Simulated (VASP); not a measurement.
**Band-edge properties of BaH2**

Wanted: where the band edges of BaH2 lie, how heavy the carriers are and how strain moves the gap. The cell is generated by rule, not measured, and may not be a known phase.

Method: PBEsol; plane waves and PAW (Ba_sv, H), in the first sound run; inputs show where later runs differ, in VASP 6.6.1.

The structure was built from a prototype and need not be the compound's stable phase.

### Step 1. The starting structure

It takes space group P-3m1 (No. 164, trigonal). Conventional cell: a = 3.889 Å, b = 3.889 Å, c = 6.075 Å, α = 90.00°, β = 90.00°, γ = 120.00°. Nearest to Ba lie 6 H at 2.75 Å. H has 3 Ba at 2.75 Å nearest. Farther neighbours are not listed.

### Step 2. Relaxation of the atoms

The cell is kept as given; the atoms are relaxed first, so that no residual force shifts the band edges.

Input file INCAR:

```
SYSTEM = BaH2
PREC = Accurate
ENCUT = 400
EDIFF = 1E-06
NELM = 100
ISMEAR = 0
SIGMA = 0.02
LREAL = .FALSE.
ALGO = Normal
GGA = PS
NBANDS = 12
LORBIT = 11
LWAVE = .FALSE.
LCHARG = .FALSE.
KPAR = 4
IBRION = 2
NSW = 40
ISIF = 2
EDIFFG = -0.005
```

Input file POSCAR:

```
BaH2
1.0
    3.8890879980      0.0000000000      0.0000000000
   -1.9445439990      3.3680490030      0.0000000000
    0.0000000000      0.0000000000      6.0754300000
Ba H
1 2
Direct
    0.0000000000      0.0000000000      0.0000000000
    0.3333333330      0.6666666670      0.2613340000
    0.6666666670      0.3333333330      0.7386660000
```

Input file KPOINTS:

```
Automatic mesh
0
Gamma
8 8 6
0 0 0
```

The projector-augmented-wave data sets are Ba_sv and H (PBE family, release 64).

Launch:

```console
mpirun -np 4 vasp_std
```

The log of the run:

```text
[banner, memory and clock lines left out]
running    4 mpi-ranks, on    1 nodes
 distrk:  each k-point on    1 cores,    4 groups
 distr:  one band on    1 cores,    1 groups

 POSCAR found type information on POSCAR BaH
 POSCAR found :  2 types and       3 ions
|                                                                             |
|               ----> ADVICE to this user running VASP <----                  |
|                                                                             |
|     You enforced a specific xc type in the INCAR file but a different       |
|     [... a line on the potential file left out ...]
|     I HOPE YOU KNOW WHAT YOU ARE DOING!                                     |
|                                                                             |

 LDA part: xc-table for (Slater+PW92), standard interpolation
 POSCAR, INCAR and KPOINTS ok, starting setup
 FFT: planning ... GRIDC
 FFT: planning ... GRID_SOFT
 FFT: planning ... GRID
 WAVECAR not read
 entering main loop
       N       E                     dE             d eps       ncg     rms          rms(c)
DAV:   1     0.552898474799E+02    0.55290E+02   -0.42960E+03  1200   0.666E+02
DAV:   2    -0.591125252766E+01   -0.61201E+02   -0.58473E+02  1528   0.137E+02
DAV:   3    -0.944045881032E+01   -0.35292E+01   -0.35150E+01  1600   0.363E+01
DAV:   4    -0.954758894450E+01   -0.10713E+00   -0.10705E+00  1656   0.570E+00
DAV:   5    -0.955006241660E+01   -0.24735E-02   -0.24733E-02  1692   0.706E-01    0.502E+00
DAV:   6    -0.886578751325E+01    0.68427E+00   -0.64884E-01  1376   0.337E+00    0.265E+00
DAV:   7    -0.871820544396E+01    0.14758E+00   -0.60372E-01  1444   0.315E+00    0.716E-01
DAV:   8    -0.872795507551E+01   -0.97496E-02   -0.61421E-02  1400   0.110E+00    0.234E-01
DAV:   9    -0.873313585756E+01   -0.51808E-02   -0.10667E-02  1524   0.493E-01    0.142E-01
DAV:  10    -0.873349914752E+01   -0.36329E-03   -0.17160E-03  1376   0.182E-01    0.340E-02
DAV:  11    -0.873368268098E+01   -0.18353E-03   -0.34030E-04  1516   0.784E-02    0.216E-02
DAV:  12    -0.873368717123E+01   -0.44902E-05   -0.18351E-05  1528   0.224E-02    0.446E-03
DAV:  13    -0.873368951964E+01   -0.23484E-05   -0.26066E-06  1548   0.768E-03    0.158E-03
DAV:  14    -0.873368994504E+01   -0.42540E-06   -0.75977E-07  1456   0.407E-03
   1 F= -.87336899E+01 E0= -.87336899E+01  d E =-.873369E+01
 curvature:   0.00 expect dE= 0.000E+00 dE for cont linesearch  0.000E+00
 trial: gam= 0.00000 g(F)=  0.776E-01 g(S)=  0.000E+00 ort = 0.000E+00 (trialstep = 0.100E+01)
 search vector abs. value=  0.776E-01
 bond charge predicted
       N       E                     dE             d eps       ncg     rms          rms(c)
DAV:   1    -0.881015429852E+01   -0.76465E-01   -0.11656E+00  1200   0.532E+00    0.274E-01
DAV:   2    -0.880844677661E+01    0.17075E-02   -0.62709E-03  1544   0.351E-01    0.105E-01
DAV:   3    -0.880771643064E+01    0.73035E-03   -0.17012E-03  1520   0.134E-01    0.286E-02
DAV:   4    -0.880768783224E+01    0.28598E-04   -0.13062E-04  1524   0.423E-02    0.102E-02
DAV:   5    -0.880770037572E+01   -0.12543E-04   -0.15913E-05  1404   0.183E-02    0.398E-03
DAV:   6    -0.880770469350E+01   -0.43178E-05   -0.59729E-06  1452   0.100E-02    0.187E-03
DAV:   7    -0.880770499330E+01   -0.29980E-06   -0.59150E-07  1508   0.309E-03
   2 F= -.88077050E+01 E0= -.88077050E+01  d E =-.740150E-01
[...]
3 F= -.89842985E+01 E0= -.89842985E+01  d E =-.250609E+00
[...]
4 F= -.91145323E+01 E0= -.91145323E+01  d E =-.380842E+00
 curvature:  -4.97 expect dE=-0.960E-03 dE for cont linesearch -0.960E-03
 ZBRENT: bracketing found
 ZBRENT: interpolating
 opt :   9.5432  next Energy=    -9.115416 (dE=-0.382E+00)
 bond charge predicted
       N       E                     dE             d eps       ncg     rms          rms(c)
DAV:   1    -0.911627705164E+01   -0.17456E-02   -0.26212E-01  1248   0.265E+00    0.154E-01
DAV:   2    -0.911565488936E+01    0.62216E-03   -0.13488E-03  1512   0.167E-01    0.668E-02
DAV:   3    -0.911540125473E+01    0.25363E-03   -0.72888E-04  1460   0.921E-02    0.938E-03
DAV:   4    -0.911540409217E+01   -0.28374E-05   -0.22932E-05  1448   0.200E-02    0.569E-03
DAV:   5    -0.911541065986E+01   -0.65677E-05   -0.56908E-06  1268   0.126E-02    0.139E-03
DAV:   6    -0.911541141290E+01   -0.75304E-06   -0.48640E-07  1480   0.311E-03
   5 F= -.91154114E+01 E0= -.91154114E+01  d E =-.381721E+00
 curvature:  -4.58 expect dE=-0.509E-09 dE for cont linesearch -0.509E-09
 trial: gam=-0.00004 g(F)=  0.111E-09 g(S)=  0.000E+00 ort = 0.294E-05 (trialstep = 0.271E+01)
 search vector abs. value=  0.100E-09
 reached required accuracy - stopping structural energy minimisation
```

The job ended after 50 s (4 MPI ranks of AMD EPYC 7R43, shared host; peak memory 0.65 GiB).

Lines that name or quote the potential files are left out of all logs, and their timing lines are given in words.

From OUTCAR (step 2):

```text
ion  position               nearest neighbor table
   1  0.000  0.000  0.000-   2 2.75   3 2.75   2 2.75   3 2.75   3 2.75   2 2.75
   2  0.333  0.667  0.261-   1 2.75   1 2.75   1 2.75
   3  0.667  0.333  0.739-   1 2.75   1 2.75   1 2.75

  LATTYP: Found a hexagonal cell.
 ALAT       =     3.8890879980
 C/A-ratio  =     1.5621734461

 Subroutine GETGRP returns: Found 12 space group operations
 (whereof 12 operations were pure point group operations)

The static configuration has the point symmetry D_3d.

 Found     50 irreducible k-points:

   k-points           NKPTS =     50   k-points in BZ     NKDIM =     50   number of bands    NBANDS=     12

   dimension x,y,z NGX =    28 NGY =   28 NGZ =   40
   dimension x,y,z NGXF=    56 NGYF=   56 NGZF=   80

   ENCUT  =  400.0 eV  29.40 Ry    5.42 a.u.   6.34  6.34  9.91*2*pi/ulx,y,z

   NELECT =      12.0000    total number of electrons

 k-points in reciprocal lattice and weights: Automatic mesh
   0.00000000  0.00000000  0.00000000       0.003
   0.12500000 -0.00000000  0.00000000       0.016
   0.25000000 -0.00000000  0.00000000       0.016
   0.37500000 -0.00000000  0.00000000       0.016
   0.50000000 -0.00000000  0.00000000       0.008
   0.12500000  0.12500000  0.00000000       0.016
   0.25000000  0.12500000  0.00000000       0.031
   0.37500000  0.12500000  0.00000000       0.031
   0.25000000  0.25000000  0.00000000       0.016
[...]
0.25000000  0.25000000  0.50000000       0.016
   0.37500000  0.25000000  0.50000000       0.016

 average (electrostatic) potential at core
       1 -39.6579       2 -34.1011       3 -34.1011

 E-fermi :  -0.7290

 k-point     1 :       0.0000    0.0000    0.0000
  band No.  band energies     occupation
    ...
      2     -13.2158      2.00000
      3     -12.4599      2.00000
      4     -12.4599      2.00000
      5      -3.9387      2.00000
      6      -1.1355      2.00000
      7       0.9362      0.00000
      8       2.7959      0.00000
      9       2.7959      0.00000
     10       5.4995      0.00000
     11       5.4995      0.00000
    ...

 k-point     2 :       0.1250   -0.0000    0.0000
  band No.  band energies     occupation
    ...
      2     -13.1764      2.00000
      3     -12.6890      2.00000
      4     -12.5033      2.00000
      5      -3.5872      2.00000
      6      -1.4968      2.00000
      7       1.1796      0.00000
      8       2.5636      0.00000
      9       3.1805      0.00000
     10       5.2900      0.00000
     11       5.3287      0.00000
    ...

 k-point     3 :       0.2500   -0.0000    0.0000
  band No.  band energies     occupation
    ...
      2     -13.1928      2.00000
      3     -13.0742      2.00000
      4     -12.6054      2.00000
      5      -2.9402      2.00000
      6      -1.9959      2.00000
      7       1.5941      0.00000
      8       2.1704      0.00000
      9       4.2485      0.00000
     10       4.9022      0.00000
     11       5.0640      0.00000
    ...

  Total        3.0673076      3.0673076     -0.2412105      0.0000000      0.0000000      0.0000000
  in kB       61.7539463     61.7539463     -4.8562789      0.0000000      0.0000000      0.0000000
  external PRESSURE =      39.5505379 kB  Pullay stress =       0.0000000 kB

  energy-cutoff  :      400.00
  volume of cell :       79.58
      direct lattice vectors                 reciprocal lattice vectors
     3.889087998  0.000000000  0.000000000     0.257129692  0.148453897  0.000000000
    -1.944543999  3.368049003  0.000000000     0.000000000  0.296907794  0.000000000
     0.000000000  0.000000000  6.075430000     0.000000000  0.000000000  0.164597403

 POSITION                                       TOTAL-FORCE (eV/Angst)
 -----------------------------------------------------------------------------------
      0.00000      0.00000      0.00000         0.000000      0.000000      0.000000
     -0.00000      2.24537      1.17484         0.000000     -0.000000     -0.000034
      1.94454      1.12268      4.90059        -0.000000      0.000000      0.000034
 -----------------------------------------------------------------------------------
    total drift:                                0.000000      0.000000     -0.000000

  FREE ENERGIE OF THE ION-ELECTRON SYSTEM (eV)
  ---------------------------------------------------
  free  energy   TOTEN  =        -9.1154114129 eV

  energy  without entropy=       -9.1154114129  energy(sigma->0) =       -9.11541141

 reached required accuracy - stopping structural energy minimisation

 total charge
# of ion       s       p       d       tot
------------------------------------------
    1        2.033   5.605   0.317   7.955
    2        0.528   0.002   0.000   0.530
    3        0.528   0.002   0.000   0.530
--------------------------------------------------
tot          3.089   5.609   0.317   9.015

[... 3 further parts left out ...]
```

The gap is read on the k-mesh alone, so it is an upper bound where the band edges lie off the mesh. Harder data sets than Ba_sv exist (the GW ones), and pressures, volumes and forces can shift noticeably with them. The PAW data sets were made with PBE, which is usual practice but a small mismatch for other functionals. The run keeps the 12 symmetry operations of its start, so it cannot find a distortion of lower symmetry.

The steps of the relaxation:

```
step  energy less that of the first step (eV)  largest force (eV/Å)
   1                                   0.0000                0.8968
   2                                  -0.0740                0.8132
   3                                  -0.2506                0.5428
   4                                  -0.3808                0.0447
   5                                  -0.3817                0.0000
```

The atoms that moved most (Å):

| atom | dx | dy | dz | length |
| --- | --- | --- | --- | --- |
| H2 | 0.000 | 0.000 | -0.413 | 0.413 |
| H3 | 0.000 | 0.000 | 0.413 | 0.413 |

Final coordinates:

```xyz
3
Lattice="3.8891 0.0000 0.0000 -1.9445 3.3680 0.0000 0.0000 0.0000 6.0754" Properties=species:S:1:pos:R:3 pbc="T T T"
Ba    0.0000    0.0000    0.0000
H     0.0000    2.2454    1.1748
H     1.9445    1.1227    4.9006
```

Numbers from this step:

- SCF cycles: 44
- electrons: 12
- bands: 12
- irreducible k-points: 50
- symmetry operations: 12
- free energy (TOTEN): -9.115 eV
- Fermi energy: -0.729 eV
- pressure: 3.955 GPa
- metallic: no
- valence top at k: 0.5, 0, 0.5
- conduction bottom at k: 0.5, 0, 0.5
- least direct gap at k: 0.5, 0, 0.5
- gap on the k-mesh: 1.406 eV
- least direct gap on the k-mesh: 1.406 eV

The relaxation ends 127 meV an atom lower, with a largest force of 3.4e-5 eV/Å.

[end of part 1 of 11]

[Lines on the potential files, build, host, timing and source positions are cut from VASP's logs without a mark.]

[Logs are printed without paths, hosts, clocks, repeated set-up lines and the standing remarks that a program may print on its own settings, such as how far it seeks lower states.]

[Hosts, paths, dates, database ids (printed as entryN), source tags and the programs' standing remarks are cut or masked in the printed files.]

[In band tables of VASP the shares of atoms and orbitals are scaled to a sum of 1 inside the atoms' spheres.]
